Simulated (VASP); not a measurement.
# MgSc (Pm-3m) in VASP: electric field gradients with r2SCAN

Aim: the electric field gradients of MgSc with r2SCAN.

Program: VASP 6.6.1. These are calculated values, not measurements. Logs are shortened: lines on timing, memory, paths and dates and some standing lists are left out, and cuts for length are marked.

## 1. Starting point

The structure is cubic, space group Pm-3m (No. 221). The conventional cell has a = 3.598 Å, b = 3.598 Å, c = 3.598 Å, α = 90.00°, β = 90.00°, γ = 90.00°. Mg (site symmetry m-3m) has 8 Sc at 3.12 Å as nearest neighbours. Sc (site symmetry m-3m) has 8 Mg at 3.12 Å as nearest neighbours.

The cell comes from a database or a generator and needn't be the stable form of this composition.

## 2. Electric field gradients, r2SCAN

Contents of POSCAR:

```
MgSc
1.0
    3.5984876240      0.0000000000      0.0000000000
    0.0000000000      3.5984876240      0.0000000000
    0.0000000000      0.0000000000      3.5984876240
Mg Sc
1 1
Direct
    0.0000000000      0.0000000000      0.0000000000
    0.5000000000      0.5000000000      0.5000000000
```

Contents of INCAR.step1:

```
  PREC = Accurate
  ENCUT = 520
  ISMEAR = -1
  SIGMA = 0.05
  LREAL = F
  LASPH = T
  NELM = 100
  NBANDS = 14
  GGA = PE
  ALGO = Normal
  EDIFF = 1E-4
  LWAVE = T
  LCHARG = F
```

Contents of INCAR.step2:

```
  PREC = Accurate
  ENCUT = 520
  EDIFF = 1E-8
  ISMEAR = -1
  SIGMA = 0.05
  LREAL = F
  LASPH = T
  NELM = 100
  ALGO = Normal
  ISIF = 2
  LWAVE = F
  LCHARG = F
  METAGGA = R2SCAN
  LMIXTAU = T
  LEFG = T
  NBANDS = 14
  ISTART = 1
```

Contents of KPOINTS:

```
Automatic mesh
0
Gamma
  12 12 12
```

Potentials or basis: VASP PAW PBE potentials, release 64 (Mg, Sc_sv).

Started as:

```bash
$ cat potpaw_PBE.64/Mg/POTCAR potpaw_PBE.64/Sc_sv/POTCAR > POTCAR
$ cp INCAR.step1 INCAR
$ mpirun -np 1 vasp_std > vasp.out
$ cp INCAR.step2 INCAR
$ mpirun -np 1 vasp_std > vasp.out
```

OUTCAR:

```text
PREC = Accurate
   ENCUT = 520
   EDIFF = 1E-8
   ISMEAR = -1
   LREAL = F
   LASPH = T
   NELM = 100
   ISIF = 2
   METAGGA = R2SCAN
   ISTART = 1

 ion  position               nearest neighbor table
   1  0.000  0.000  0.000-   2 3.12   2 3.12   2 3.12   2 3.12   2 3.12   2 3.12   2 3.12   2 3.12

   2  0.500  0.500  0.500-   1 3.12   1 3.12   1 3.12   1 3.12   1 3.12   1 3.12   1 3.12   1 3.12

  LATTYP: Found a simple cubic cell.
 ALAT       =     3.5984876240

  Lattice vectors:

 A1 = (   3.5984876240,   0.0000000000,   0.0000000000)
 A2 = (   0.0000000000,   3.5984876240,   0.0000000000)
 A3 = (   0.0000000000,   0.0000000000,   3.5984876240)

Analysis of symmetry for initial positions (statically):
=====================================================================
 Subroutine PRICEL returns:
 Original cell was already a primitive cell.

 Routine SETGRP: Setting up the symmetry group for a
 simple cubic supercell.

 Subroutine GETGRP returns: Found 48 space group operations
 (whereof 48 operations were pure point group operations)
 out of a pool of 48 trial point group operations.

The static configuration has the point symmetry O_h .

Analysis of symmetry for dynamics (positions and initial velocities):
=====================================================================
 Subroutine PRICEL returns:
 Original cell was already a primitive cell.

 Routine SETGRP: Setting up the symmetry group for a
 simple cubic supercell.

 Subroutine GETGRP returns: Found 48 space group operations
 (whereof 48 operations were pure point group operations)
 out of a pool of 48 trial point group operations.

The dynamic configuration has the point symmetry O_h .

 Subroutine INISYM returns: Found 48 space group operations
 (whereof 48 operations are pure point group operations),
 and found     1 'primitive' translations

----------------------------------------------------------------------------------------

                                     Primitive cell

  volume of cell :      46.5972

  direct lattice vectors                    reciprocal lattice vectors
     3.598487624  0.000000000  0.000000000     0.277894523  0.000000000  0.000000000
     0.000000000  3.598487624  0.000000000     0.000000000  0.277894523  0.000000000
     0.000000000  0.000000000  3.598487624     0.000000000  0.000000000  0.277894523

  length of vectors
     3.598487624  3.598487624  3.598487624     0.277894523  0.277894523  0.277894523

  position of ions in fractional coordinates (direct lattice)
     0.000000000  0.000000000  0.000000000
     0.500000000  0.500000000  0.500000000

  ion indices of the primitive-cell ions
   primitive index   ion index
                 1           1
                 2           2

----------------------------------------------------------------------------------------

 KPOINTS: Automatic mesh

Automatic generation of k-mesh.
 Grid dimensions read from file:
 generate k-points for:   12   12   12

 Generating k-lattice:

  Cartesian coordinates                     Fractional coordinates (reciprocal lattice)
     0.023157877  0.000000000  0.000000000     0.083333333  0.000000000  0.000000000
     0.000000000  0.023157877  0.000000000     0.000000000  0.083333333  0.000000000
     0.000000000  0.000000000  0.023157877     0.000000000  0.000000000  0.083333333

  Length of vectors
     0.023157877  0.023157877  0.023157877

  Shift w.r.t. Gamma in fractional coordinates (k-lattice)
     0.000000000  0.000000000  0.000000000

 Subroutine IBZKPT returns following result:
 ===========================================

 Found     84 irreducible k-points:

 Following reciprocal coordinates:
            Coordinates               Weight
  0.000000  0.000000  0.000000      1.000000
  0.083333  0.000000  0.000000      6.000000
  0.166667  0.000000  0.000000      6.000000
  0.250000  0.000000  0.000000      6.000000
  0.333333  0.000000  0.000000      6.000000
  0.416667  0.000000  0.000000      6.000000
[... 16 lines left out ...]
  0.333333  0.333333  0.000000     12.000000
  0.416667  0.333333  0.000000     24.000000
 [... further k-points ...]
   k-points           NKPTS =     84   k-points in BZ     NKDIM =     84   number of bands    NBANDS=     14
   number of dos      NEDOS =    301   number of ions     NIONS =      2
   total plane-waves  NPLWV =  21952
   dimension x,y,z NGX =    28 NGY =   28 NGZ =   28
   dimension x,y,z NGXF=    56 NGYF=   56 NGZF=   56
   ions per type =               1   1
   NGX,Y,Z   is equivalent  to a cutoff of  12.94, 12.94, 12.94 a.u.
   NGXF,Y,Z  is equivalent  to a cutoff of  25.87, 25.87, 25.87 a.u.
 SYSTEM =  unknown system
   PREC   = accura    normal or accurate (medium, high low for compatibility)
   ISTART =      1    job   : 0-new  1-cont  2-samecut
   ICHARG =      0    charge: 1-file 2-atom 10-const
   ISPIN  =      1    spin polarized calculation?
   LNONCOLLINEAR =      F non collinear calculations
   LSORBIT =      F    spin-orbit coupling
   LASPH  =      T    aspherical Exc in radial PAW
   ENCUT  =  520.0 eV  38.22 Ry    6.18 a.u.   6.69  6.69  6.69*2*pi/ulx,y,z
   NELM   =    100;   NELMIN=  2; NELMDL=  0     # of ELM steps
   EDIFF  = 0.1E-07   stopping-criterion for ELM
   LREAL  =      F    real-space projection
   EDIFFG = 0.1E-06   stopping-criterion for IOM
   NSW    =      0    number of steps for IOM
   IBRION =     -1    ionic relax: 0-MD 1-quasi-New 2-CG
   NFREE  =      0    steps in history (QN), initial steepest desc. (CG)
   ISIF   =      2    stress and relaxation
   ISYM   =      2    0-nonsym 1-usesym 2-fastsym
   POTIM  = 0.5000    time-step for ionic-motion
   TEBEG  =    0.0;   TEEND  =   0.0 temperature during run
   PSTRESS=    0.0 pullay stress
   NELECT =      13.0000    total number of electrons
   NUPDOWN=      -1.0000    fix difference up-down
   EMIN   =  10.00;   EMAX   =-10.00  energy-range for DOS
   EFERMI =   0.00;   METHOD = LEGACY
   ISMEAR =    -1;   SIGMA  =   0.05  broadening in eV -4-tet -1-fermi 0-gaus
   EFERMI_NEDOS =   21; number of points for ismear=-14 and -15
   IALGO  =     38    algorithm
   IMIX   =      4    mixing-type and parameters
     AMIX     =   0.40;   BMIX     =  1.00
     AMIX_MAG =   1.60;   BMIX_MAG =  1.00
  volume/ion in A,a.u.               =      23.30       157.23
  Fermi-wavevector in a.u.,A,eV,Ry     =   1.069718  2.021474 15.569098  1.144296
  Thomas-Fermi vector in A             =   2.205406
   LORBIT       =      0    0 simple, 1 ext, 2 COOP (PROOUT), +10 PAW based schemes
   METAGGA = R2SCAN    functional components
   LHFCALC =     F    Hartree Fock is set to
   AEXX    =    0.0000 exact exchange contribution
   IVDW    =     0    specifies the selected vdW correction
   LEPSILON=     F    determine dielectric tensor
   LRPA    =     F    only Hartree local field effects (RPA)
 non-spin polarized calculation
  energy-cutoff  :      520.00
  volume of cell :       46.60
 maximum number of plane-waves:      1328
 NGX is ok and might be reduce to    28
   NGX = 13   NGY = 13   NGZ = 13

 number of electron      12.9999995 magnetization

 Free energy of the ion-electron system (eV)
  ---------------------------------------------------
  ext. energy  EPLUGINS =         0.00000000
  ---------------------------------------------------
  free energy    TOTEN  =       -15.63478326 eV

  energy without entropy =      -15.61592113  energy(sigma->0) =      -15.62535220

 E-fermi :   3.1457     XC(G=0):  -9.9378

 val. band max:        3.1357139894   @ k =   0.5000   0.2500   0.2500
 cond. band min:       3.1469660356   @ k =   0.3333   0.2500   0.0833
 fundamental gap:      0.0112520462
 Fermi energy:         3.1457186600

 k-point     1 :       0.0000    0.0000    0.0000
  band No.  band energies     occupation
      1     -48.8521      2.00000
      2     -26.4548      2.00000
      3     -26.4548      2.00000
      4     -26.4548      2.00000
      5      -3.2174      2.00000
      6       3.0673      1.65486
      7       3.0673      1.65486
      8       5.7536      0.00000
      9       5.7536      0.00000
     10       5.7536      0.00000
     11       8.5840      0.00000
     12       8.5840      0.00000
     13       8.5840      0.00000
     14      11.8987      0.00000
[... 375 lines left out ...]
 k-point    24 :       0.4167    0.3333    0.0000
  band No.  band energies     occupation
      1     -48.8420      2.00000
      2     -26.5282      2.00000
      3     -26.5109      2.00000
      4     -26.4424      2.00000
      5       0.0802      2.00000
      6       1.7411      2.00000
      7       2.9988      1.89945
      8       3.9102      0.00000
      9       4.8661      0.00000
     10       5.0974      0.00000
     11       6.5772      0.00000
     12       8.1630      0.00000
     13       9.4603      0.00000
     14      12.9308      0.00000

 [... further k-points ...]
[... 5 lines left out ...]
  --------------------------------------------------------------------------------------
  -------------------------------------------------------------------------------------
  Total       -0.0112720     -0.0112720     -0.0112720     -0.0000000     -0.0000000      0.0000000
  in kB       -0.3875716     -0.3875716     -0.3875716     -0.0000000     -0.0000000      0.0000000
  external PRESSURE =      -0.3875716 kB  Pullay stress =       0.0000000 kB

 VOLUME and BASIS-vectors are now :
 -----------------------------------------------------------------------------
  energy-cutoff  :      520.00
  volume of cell :       46.60
      direct lattice vectors                 reciprocal lattice vectors
     3.598487624  0.000000000  0.000000000     0.277894523  0.000000000  0.000000000
     0.000000000  3.598487624  0.000000000     0.000000000  0.277894523  0.000000000
     0.000000000  0.000000000  3.598487624     0.000000000  0.000000000  0.277894523

 POSITION                                       TOTAL-FORCE (eV/Angst)
 -----------------------------------------------------------------------------------
      0.00000      0.00000      0.00000         0.000000      0.000000      0.000000
      1.79924      1.79924      1.79924         0.000000      0.000000      0.000000
 -----------------------------------------------------------------------------------
    total drift:                                0.000000      0.000000      0.000000

  FREE ENERGIE OF THE ION-ELECTRON SYSTEM (eV)
  ---------------------------------------------------
  free  energy   TOTEN  =       -15.6347832645 eV

  energy  without entropy=      -15.6159211307  energy(sigma->0) =      -15.62535220

 Electric field gradients (V/A^2)
---------------------------------------------------------------------
 ion       V_xx      V_yy      V_zz      V_xy      V_xz      V_yz
---------------------------------------------------------------------
   1      -0.000    -0.000     0.000     0.000     0.000     0.000
   2       0.000    -0.000    -0.000    -0.000     0.000    -0.000
---------------------------------------------------------------------

 Electric field gradients after diagonalization (V/A^2)
 (convention: |V_zz| > |V_xx| > |V_yy|)
----------------------------------------------------------------------
 ion       V_xx      V_yy      V_zz     asymmetry (V_yy - V_xx)/ V_zz
----------------------------------------------------------------------
   1      -0.000    -0.000     0.000       0.217
   2      -0.000     0.000    -0.000      -0.927
----------------------------------------------------------------------

           NMR quadrupolar parameters

 Cq : quadrupolar parameter    Cq=e*Q*V_zz/h
 eta: asymmetry parameters     (V_yy - V_xx)/ V_zz
 Q  : nuclear electric quadrupole moment in mb (millibarn)
----------------------------------------------------------------------
 ion       Cq(MHz)       eta       Q (mb)
----------------------------------------------------------------------
   1       0.000       0.217       1.000
   2      -0.000      -0.927       1.000
----------------------------------------------------------------------
```

It took 4.8 min on 1 thread of AMD EPYC 7R43 (Zen 3), shared host; peak memory 0.17 GiB.

What came out:

| Quantity | Value |
| --- | --- |
| Free energy | -15.6348 eV |
| Pressure | 0.0 GPa |
| Band gap on the k mesh | none (metal or under the smearing width) |

Levels at points of the mesh, in eV from the Fermi level:
| k point | band 5 | band 6 | band 7 | band 8 | band 9 | band 10 |
| --- | --- | --- | --- | --- | --- | --- |
| (0.00, 0.00, 0.00) | -6.36 | -0.08 | -0.08 | 2.61 | 2.61 | 2.61 |
| (0.50, 0.00, 0.00) | -3.34 | -3.30 | 0.59 | 1.44 | 1.44 | 2.74 |
| (0.50, 0.50, 0.00) | -2.22 | -0.49 | -0.49 | -0.40 | 1.76 | 1.76 |
| (0.50, 0.50, 0.50) | -1.01 | -1.01 | -1.01 | 2.99 | 2.99 | 2.99 |

Electric field gradients, principal values (V/Å²):
```csv
atom,Vxx,Vyy,Vzz
1 Mg,0.000,0.000,0.000
2 Sc,0.000,0.000,0.000
```

Caveat: the PAW data sets were made with another functional, which shifts forces and pressure a little.
